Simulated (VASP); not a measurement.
# AlBP2 (R3m) in VASP: a series of runs

The runs below take AlBP2 through single point, with PBE.

Everything below comes from runs of VASP 6.6.1. Logs are shortened: lines on timing, memory, paths and dates and some standing lists are left out, and cuts for length are marked.

## (1) The cell of the first run

Symmetry: R3m, No. 160, trigonal system. The conventional cell has a = 3.572 Å, b = 3.572 Å, c = 18.111 Å, α = 90.00°, β = 90.00°, γ = 120.00°. B (site symmetry 3m) has 4 P at 2.00 to 2.15 Å within 2.6 Å. Within 3.0 Å of Al (site symmetry 3m) lie 4 P at 2.30 to 2.41 Å. Within 2.8 Å of P (site symmetry 3m) lie 3 B at 2.15 Å and 1 Al at 2.41 Å. Within 2.6 Å of P (site symmetry 3m) lie 1 B at 2.00 Å and 3 Al at 2.30 Å.

## (2) Single point, PBE (16.68 Å³/atom)

File INCAR:

```
PREC = Accurate
ENCUT = 500
EDIFF = 1E-6
ISMEAR = 0
SIGMA = 0.01
LREAL = F
LASPH = T
NELM = 120
ALGO = Normal
ISIF = 2
LWAVE = F
LCHARG = T
GGA = PE
LELF = T
LVHAR = T
NBANDS = 16
GGA_COMPAT = F
```

File KPOINTS:

```
Automatic mesh
0
Gamma
  8 8 8
```

File POSCAR:

```
AlBP2
1.0
    1.7860815641      1.0311946718      6.0368583436
   -1.7860815641      1.0311946718      6.0368583436
    0.0000000000     -2.0623893436      6.0368583436
B Al P
1 1 2
Direct
    0.9980075171     -0.0019924829     -0.0019924829
    0.4985473521      0.4985473521      0.4985473521
    0.3656265410      0.3656265410      0.3656265410
    0.8878185898      0.8878185898      0.8878185898
```

Potentials or basis: VASP PAW PBE potentials, release 64 (B, Al, P).

The run is started by

```
> cat potpaw_PBE.64/B/POTCAR potpaw_PBE.64/Al/POTCAR potpaw_PBE.64/P/POTCAR > POTCAR
> mpirun -np 1 vasp_std > vasp.out
```

OUTCAR:

```text
PREC = Accurate
   ENCUT = 500
   EDIFF = 1E-6
   ISMEAR = 0
   LREAL = F
   LASPH = T
   NELM = 120
   ISIF = 2
   GGA = PE

 ion  position               nearest neighbor table
   1  0.998  0.998  0.998-   4 2.00   3 2.15   3 2.15   3 2.15
   2  0.499  0.499  0.499-   4 2.30   4 2.30   4 2.30   3 2.41
   3  0.366  0.366  0.366-   1 2.15   1 2.15   1 2.15   2 2.41
   4  0.888  0.888  0.888-   1 2.00   2 2.30   2 2.30   2 2.30

  LATTYP: Found a trigonal (rhomboedric) cell.
 ALAT       =     6.3794285375
 COS(alpha) =     0.8432278128

  Lattice vectors:

 A1 = (   1.7860815641,   1.0311946718,   6.0368583436)
 A2 = (  -1.7860815641,   1.0311946718,   6.0368583436)
 A3 = (   0.0000000000,  -2.0623893436,   6.0368583436)

Analysis of symmetry for initial positions (statically):
=====================================================================
 Subroutine PRICEL returns:
 Original cell was already a primitive cell.

 Routine SETGRP: Setting up the symmetry group for a
 trigonal (rhombohedral) supercell.

 Subroutine GETGRP returns: Found  6 space group operations
 (whereof  6 operations were pure point group operations)
 out of a pool of 12 trial point group operations.

The static configuration has the point symmetry C_3v.

Analysis of symmetry for dynamics (positions and initial velocities):
=====================================================================
 Subroutine PRICEL returns:
 Original cell was already a primitive cell.

 Routine SETGRP: Setting up the symmetry group for a
 trigonal (rhombohedral) supercell.

 Subroutine GETGRP returns: Found  6 space group operations
 (whereof  6 operations were pure point group operations)
 out of a pool of 12 trial point group operations.

The dynamic configuration has the point symmetry C_3v.

 Subroutine INISYM returns: Found  6 space group operations
 (whereof  6 operations are pure point group operations),
 and found     1 'primitive' translations

----------------------------------------------------------------------------------------

                                     Primitive cell

  volume of cell :      66.7120

  direct lattice vectors                    reciprocal lattice vectors
     1.786081564  1.031194672  6.036858344     0.279942423  0.161624833  0.055216358
    -1.786081564  1.031194672  6.036858344    -0.279942423  0.161624833  0.055216358
     0.000000000 -2.062389344  6.036858344     0.000000000 -0.323249666  0.055216358

  length of vectors
     6.379428538  6.379428538  6.379428538     0.327931689  0.327931689  0.327931689

  position of ions in fractional coordinates (direct lattice)
     0.998007517  0.998007517  0.998007517
     0.498547352  0.498547352  0.498547352
     0.365626541  0.365626541  0.365626541
     0.887818590  0.887818590  0.887818590

  ion indices of the primitive-cell ions
   primitive index   ion index
                 1           1
                 2           2
                 3           3
                 4           4

----------------------------------------------------------------------------------------

 KPOINTS: Automatic mesh

Automatic generation of k-mesh.
 Grid dimensions read from file:
 generate k-points for:    8    8    8

 Generating k-lattice:

  Cartesian coordinates                     Fractional coordinates (reciprocal lattice)
     0.034992803  0.020203104  0.006902045     0.125000000  0.000000000  0.000000000
    -0.034992803  0.020203104  0.006902045     0.000000000  0.125000000  0.000000000
     0.000000000 -0.040406208  0.006902045     0.000000000  0.000000000  0.125000000

  Length of vectors
     0.040991461  0.040991461  0.040991461

  Shift w.r.t. Gamma in fractional coordinates (k-lattice)
     0.000000000  0.000000000  0.000000000

 Subroutine IBZKPT returns following result:
 ===========================================

 Found     65 irreducible k-points:

 Following reciprocal coordinates:
            Coordinates               Weight
  0.000000  0.000000  0.000000      1.000000
  0.125000 -0.000000  0.000000      6.000000
  0.250000 -0.000000  0.000000      6.000000
  0.375000 -0.000000  0.000000      6.000000
  0.500000 -0.000000  0.000000      3.000000
  0.125000  0.125000  0.000000      6.000000
[... 16 lines left out ...]
  0.250000  0.125000  0.125000      6.000000
  0.375000  0.125000  0.125000      6.000000
 [... further k-points ...]
   k-points           NKPTS =     65   k-points in BZ     NKDIM =     65   number of bands    NBANDS=     16
   number of dos      NEDOS =    301   number of ions     NIONS =      4
   total plane-waves  NPLWV = 110592
   dimension x,y,z NGX =    48 NGY =   48 NGZ =   48
   dimension x,y,z NGXF=    96 NGYF=   96 NGZF=   96
   ions per type =               1   1   2
   NGX,Y,Z   is equivalent  to a cutoff of  12.51, 12.51, 12.51 a.u.
   NGXF,Y,Z  is equivalent  to a cutoff of  25.02, 25.02, 25.02 a.u.
 SYSTEM =  unknown system
   PREC   = accura    normal or accurate (medium, high low for compatibility)
   ISTART =      0    job   : 0-new  1-cont  2-samecut
   ICHARG =      2    charge: 1-file 2-atom 10-const
   ISPIN  =      1    spin polarized calculation?
   LNONCOLLINEAR =      F non collinear calculations
   LSORBIT =      F    spin-orbit coupling
   LASPH  =      T    aspherical Exc in radial PAW
   ENCUT  =  500.0 eV  36.75 Ry    6.06 a.u.  11.63 11.63 11.63*2*pi/ulx,y,z
   NELM   =    120;   NELMIN=  2; NELMDL= -5     # of ELM steps
   EDIFF  = 0.1E-05   stopping-criterion for ELM
   LREAL  =      F    real-space projection
   EDIFFG = 0.1E-04   stopping-criterion for IOM
   NSW    =      0    number of steps for IOM
   IBRION =     -1    ionic relax: 0-MD 1-quasi-New 2-CG
   NFREE  =      0    steps in history (QN), initial steepest desc. (CG)
   ISIF   =      2    stress and relaxation
   ISYM   =      2    0-nonsym 1-usesym 2-fastsym
   POTIM  = 0.5000    time-step for ionic-motion
   TEBEG  =    0.0;   TEEND  =   0.0 temperature during run
   PSTRESS=    0.0 pullay stress
   NELECT =      16.0000    total number of electrons
   NUPDOWN=      -1.0000    fix difference up-down
   EMIN   =  10.00;   EMAX   =-10.00  energy-range for DOS
   EFERMI =   0.00;   METHOD = LEGACY
   ISMEAR =     0;   SIGMA  =   0.01  broadening in eV -4-tet -1-fermi 0-gaus
   EFERMI_NEDOS =   21; number of points for ismear=-14 and -15
   IALGO  =     38    algorithm
   IMIX   =      4    mixing-type and parameters
     AMIX     =   0.40;   BMIX     =  1.00
     AMIX_MAG =   1.60;   BMIX_MAG =  1.00
  volume/ion in A,a.u.               =      16.68       112.55
  Fermi-wavevector in a.u.,A,eV,Ry     =   1.017139  1.922113 14.076190  1.034571
  Thomas-Fermi vector in A             =   2.150522
   LORBIT       =      0    0 simple, 1 ext, 2 COOP (PROOUT), +10 PAW based schemes
   GGA     = PE    functional components
   LHFCALC =     F    Hartree Fock is set to
   AEXX    =    0.0000 exact exchange contribution
   IVDW    =     0    specifies the selected vdW correction
   LEPSILON=     F    determine dielectric tensor
   LRPA    =     F    only Hartree local field effects (RPA)
 non-spin polarized calculation
 Gauss-broadening in eV      SIGMA  =   0.01
  energy-cutoff  :      500.00
  volume of cell :       66.71
 maximum number of plane-waves:      1739
 NGX is ok and might be reduce to    48
   NGX = 23   NGY = 23   NGZ = 23

 number of electron      16.0000000 magnetization

 Free energy of the ion-electron system (eV)
  ---------------------------------------------------
  ext. energy  EPLUGINS =         0.00000000
  ---------------------------------------------------
  free energy    TOTEN  =       -22.07902142 eV

  energy without entropy =      -22.07902142  energy(sigma->0) =      -22.07902142

 E-fermi :   5.9826     XC(G=0):  -9.7345

 val. band max:        5.9150262125   @ k =   0.0000   0.0000   0.0000
 cond. band min:       6.6055757633   @ k =  -0.3750  -0.3750   0.2500
 fundamental gap:      0.6905495508
 Fermi energy:         5.9825638762

 k-point     1 :       0.0000    0.0000    0.0000
  band No.  band energies     occupation
      1      -7.6784      2.00000
      2      -5.2643      2.00000
      3      -1.6997      2.00000
      4       3.8552      2.00000
      5       3.8552      2.00000
      6       5.0305      2.00000
[... 8 lines left out ...]
     15      10.8467      0.00000
     16      14.8310      0.00000

 k-point     2 :       0.1250   -0.0000    0.0000
  band No.  band energies     occupation
      1      -7.4851      2.00000
      2      -5.1244      2.00000
      3      -1.5243      2.00000
      4       2.6893      2.00000
      5       3.5570      2.00000
      6       4.6204      2.00000
[... 8 lines left out ...]
     15      11.4769      0.00000
     16      14.0512      0.00000

 k-point     3 :       0.2500   -0.0000    0.0000
  band No.  band energies     occupation
      1      -6.9224      2.00000
      2      -4.7647      2.00000
      3      -1.1223      2.00000
      4       1.0222      2.00000
      5       2.7489      2.00000
      6       2.9931      2.00000
[... 8 lines left out ...]
     15      12.7878      0.00000
     16      13.3386      0.00000

 k-point     4 :       0.3750   -0.0000    0.0000
  band No.  band energies     occupation
      1      -6.0660      2.00000
      2      -4.4889      2.00000
      3      -1.2333      2.00000
      4       0.6150      2.00000
      5       1.0884      2.00000
      6       2.5543      2.00000
[... 8 lines left out ...]
     15      13.2210      0.00000
     16      13.6004      0.00000
[... 324 lines left out ...]
 k-point    22 :       0.1250    0.1250    0.1250
  band No.  band energies     occupation
      1      -7.6394      2.00000
      2      -5.4037      2.00000
      3      -1.4580      2.00000
      4       3.8623      2.00000
      5       3.8623      2.00000
      6       4.5639      2.00000
[... 8 lines left out ...]
     15      10.9052      0.00000
     16      14.8584      0.00000

 k-point    23 :       0.2500    0.1250    0.1250
  band No.  band energies     occupation
      1      -7.4218      2.00000
      2      -5.3369      2.00000
      3      -1.1486      2.00000
      4       2.6630      2.00000
      5       3.5922      2.00000
      6       4.1380      2.00000
[... 8 lines left out ...]
     15      11.5567      0.00000
     16      13.5915      0.00000

 k-point    24 :       0.3750    0.1250    0.1250
  band No.  band energies     occupation
      1      -6.8381      2.00000
      2      -5.0127      2.00000
      3      -0.7367      2.00000
      4       1.0748      2.00000
      5       2.7450      2.00000
      6       3.0146      2.00000
[... 8 lines left out ...]
     15      12.7659      0.00000
     16      13.4276      0.00000

 [... further k-points ...]

------------------------ aborting loop because EDIFF is reached ----------------------------------------

  FORCE on cell =-STRESS in cart. coord.  units (eV):
  Direction    XX          YY          ZZ          XY          YZ          ZX
  --------------------------------------------------------------------------------------
  -------------------------------------------------------------------------------------
  Total       -1.2217662     -1.2217662     -1.5176063      0.0000000     -0.0000000      0.0000000
  in kB      -29.3423234    -29.3423234    -36.4473140      0.0000000     -0.0000000      0.0000000
  external PRESSURE =     -31.7106536 kB  Pullay stress =       0.0000000 kB

 VOLUME and BASIS-vectors are now :
 -----------------------------------------------------------------------------
  energy-cutoff  :      500.00
  volume of cell :       66.71
      direct lattice vectors                 reciprocal lattice vectors
     1.786081564  1.031194672  6.036858344     0.279942423  0.161624833  0.055216358
    -1.786081564  1.031194672  6.036858344    -0.279942423  0.161624833  0.055216358
     0.000000000 -2.062389344  6.036858344     0.000000000 -0.323249666  0.055216358

 POSITION                                       TOTAL-FORCE (eV/Angst)
 -----------------------------------------------------------------------------------
      0.00000      0.00000     18.07449         0.000000     -0.000000     -0.118928
      0.00000      0.00000      9.02898         0.000000      0.000000      0.147377
      0.00000      0.00000      6.62171         0.000000      0.000000      0.036063
      0.00000      0.00000     16.07891         0.000000      0.000000     -0.064512
 -----------------------------------------------------------------------------------
    total drift:                               -0.000000      0.000000     -0.000084

  FREE ENERGIE OF THE ION-ELECTRON SYSTEM (eV)
  ---------------------------------------------------
  free  energy   TOTEN  =       -22.0790214191 eV

  energy  without entropy=      -22.0790214191  energy(sigma->0) =      -22.07902142
```

It took 4.2 min on 1 thread of Intel Xeon 8481C, shared host; peak memory 0.34 GiB.

Results:

* Free energy: -22.0790 eV
* Pressure: -3.2 GPa
* Largest force: 0.147 eV/Å
* Band gap on the k mesh: 0.69 eV (least direct gap 1.29 eV)

Forces on the atoms (eV/Å):
```
B    0.000  0.000 -0.119
Al   0.000  0.000  0.147
P    0.000  0.000  0.036
P    0.000  0.000 -0.065
```

Stress tensor (GPa, compression positive):
```
-2.93  0.00  0.00
 0.00 -2.93  0.00
 0.00  0.00 -3.64
```

Caveat: the cell stands under tension; semilocal functionals underestimate gaps, and a narrow one can read as zero. A k mesh can miss the band edges.

## (3) Single point, PBE (15.22 Å³/atom)

This run uses another cell than the first one, of 15.22 Å³/atom.

Changes to INCAR since step 2:

```diff
@@ -11,6 +11,4 @@
 LWAVE = F
-LCHARG = T
+LCHARG = F
 GGA = PE
-LELF = T
-LVHAR = T
 NBANDS = 16
```

KPOINTS is that of step 2.

File POSCAR:

```
AlBP2
1.0
    1.7324664405      1.0002399658      5.8556421480
   -1.7324664405      1.0002399658      5.8556421480
    0.0000000000     -2.0004799316      5.8556421480
B Al P
1 1 2
Direct
    0.9980075171     -0.0019924829     -0.0019924829
    0.4985473521      0.4985473521      0.4985473521
    0.3656265410      0.3656265410      0.3656265410
    0.8878185898      0.8878185898      0.8878185898
```

Potentials or basis: VASP PAW PBE potentials, release 64 (B, Al, P).

The run is started by

```
> cat potpaw_PBE.64/B/POTCAR potpaw_PBE.64/Al/POTCAR potpaw_PBE.64/P/POTCAR > POTCAR
> mpirun -np 1 vasp_std > vasp.out
```

It took 2.1 min on 1 thread of Intel Xeon (Emerald Rapids), shared host; peak memory 0.34 GiB.

The run converged. Its results:

| Property | Result |
| --- | --- |
| Free energy | -22.0128 eV |
| Pressure | 7.6 GPa |
| Largest force | 0.320 eV/Å |
| Band gap on the k mesh | 0.53 eV (least direct gap 1.72 eV) |

Forces in eV/Å, atoms in the order of the input:
```
B    0.000  0.000  0.255
Al   0.000  0.000 -0.320
P    0.000  0.000 -0.077
P    0.000  0.000  0.142
```

Stress tensor (GPa, compression positive):
```
7.08 0.00 0.00
0.00 7.08 0.00
0.00 0.00 8.53
```

Levels at points of the mesh, in eV from the valence-band top:
| k point | band 6 | band 7 | band 8 | band 9 | band 10 | band 11 |
| --- | --- | --- | --- | --- | --- | --- |
| (0.00, 0.00, 0.00) | -0.94 | 0.00 | 0.00 | 1.72 | 2.44 | 2.80 |
| (0.50, 0.00, 0.00) | -4.14 | -3.87 | -1.83 | 1.35 | 2.42 | 3.81 |
| (0.50, 0.50, 0.00) | -4.04 | -2.07 | -1.33 | 0.58 | 0.84 | 2.74 |
| (0.50, 0.50, 0.50) | -2.22 | -0.27 | -0.27 | 1.82 | 3.24 | 3.28 |

Caveat: the cell stands under pressure; semilocal functionals underestimate gaps, and a narrow one can read as zero.
